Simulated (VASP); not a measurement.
All values below come from LDA (Ceperley-Alder, Perdew-Zunger), VASP's LDA PAW potentials (set 64) (plane waves; VASP).

Input for VASP

INCAR:
```
! general
SYSTEM  = CdTe
PREC    = Accurate
ENCUT   = 400
LREAL   = .False.
LASPH   = .True.
ICHARG  = 11

! electronic loop
EDIFF   = 1E-7
NELM    = 100
ALGO    = Normal
LMAXMIX = 4

! smearing
ISMEAR  = 0
SIGMA   = 0.05

! output
LWAVE   = .False.
LCHARG  = .False.
LORBIT  = 11
```

### POSCAR
```
CdTe
1
   -0.0000000000     3.2028670773     3.2028670773
    3.2028670773    -0.0000000000     3.2028670773
    3.2028670773     3.2028670773    -0.0000000000
Cd Te
1 1
Direct
  1.0000000000   1.0000000000   1.0000000000
  0.2500000000   0.2500000000   0.2500000000
```

File KPOINTS:
```
k-points along high-symmetry lines
15
Line-mode
Reciprocal
  0.000000   0.000000   0.000000 ! GAMMA
 -0.500000  -0.500000   0.000000 ! X

 -0.500000  -0.500000   0.000000 ! X
 -0.375000  -0.375000   0.250000 ! U

 -0.375000  -0.000000   0.375000 ! K
  0.000000   0.000000   0.000000 ! GAMMA

  0.000000   0.000000   0.000000 ! GAMMA
  0.000000   0.000000   0.500000 ! L

  0.000000   0.000000   0.500000 ! L
 -0.500000  -0.250000   0.250000 ! W

 -0.500000  -0.250000   0.250000 ! W
 -0.500000  -0.500000   0.000000 ! X
```

POTCAR, in this order: Cd Te (LDA.64 set). Program: vasp_std. Read from the step before: CHGCAR.

The resulting files:

### OSZICAR
```
       N       E                     dE             d eps       ncg     rms          rms(c)
DAV:   1     0.907797544848E+02    0.90780E+02   -0.74332E+03  2372   0.971E+02
DAV:   2    -0.160109952702E+01   -0.92381E+02   -0.89107E+02  2710   0.264E+02
DAV:   3    -0.502125074463E+01   -0.34202E+01   -0.33944E+01  2745   0.531E+01
DAV:   4    -0.505255652126E+01   -0.31306E-01   -0.31303E-01  3348   0.456E+00
DAV:   5    -0.505266254711E+01   -0.10603E-03   -0.10603E-03  2790   0.219E-01
DAV:   6    -0.505266532544E+01   -0.27783E-05   -0.27783E-05  3267   0.237E-02
DAV:   7    -0.505266538248E+01   -0.57035E-07   -0.57019E-07  2434   0.217E-03
   1 F= -.50526654E+01 E0= -.50526654E+01  d E =-.811857E-11
```

OUTCAR:
```
 val. band max:        2.4859948422   @ k =   0.0000   0.0000   0.0000

 cond. band min:       3.1441038199   @ k =   0.0000   0.0000   0.0000



 k-point     1 :       0.0000    0.0000    0.0000
  band No.  band energies     occupation
      1      -8.9621      2.00000
      2      -5.9321      2.00000
      3      -5.9321      2.00000
      4      -5.9321      2.00000
      5      -5.6410      2.00000
      6      -5.6410      2.00000
      7       2.4860      2.00000
      8       2.4860      2.00000
      9       2.4860      2.00000
     10       3.1441      0.00000
     11       6.9614      0.00000
     12       6.9614      0.00000
     13       6.9614      0.00000

 k-point     2 :      -0.0357   -0.0357    0.0000
  band No.  band energies     occupation
      1      -8.9548      2.00000
      2      -5.9300      2.00000
      3      -5.9300      2.00000
      4      -5.9286      2.00000
      5      -5.6415      2.00000
      6      -5.6405      2.00000
      7       2.2355      2.00000
      8       2.4471      2.00000
      9       2.4471      2.00000
     10       3.3992      0.00000
     11       6.8876      0.00000
     12       7.0157      0.00000
     13       7.0157      0.00000

 k-point     3 :      -0.0714   -0.0714    0.0000
  band No.  band energies     occupation
      1      -8.9332      2.00000
      2      -5.9238      2.00000
      3      -5.9238      2.00000
      4      -5.9177      2.00000
      5      -5.6435      2.00000
      6      -5.6393      2.00000
      7       1.8129      2.00000
      8       2.3368      2.00000
      9       2.3368      2.00000
     10       3.8329      0.00000
     11       6.6968      0.00000
     12       7.1725      0.00000
     13       7.1725      0.00000

 k-point     4 :      -0.1071   -0.1071    0.0000
  band No.  band energies     occupation
      1      -8.8985      2.00000
      2      -5.9136      2.00000
      3      -5.9136      2.00000
      4      -5.8991      2.00000
...
```

The density is held fixed in this step, so its total energy and stress have no physical meaning. Unless said otherwise, spin-orbit coupling is left out, though it shifts the bands of the heavy elements here.

The compound is CdTe in the zinc blende structure. It was relaxed first.
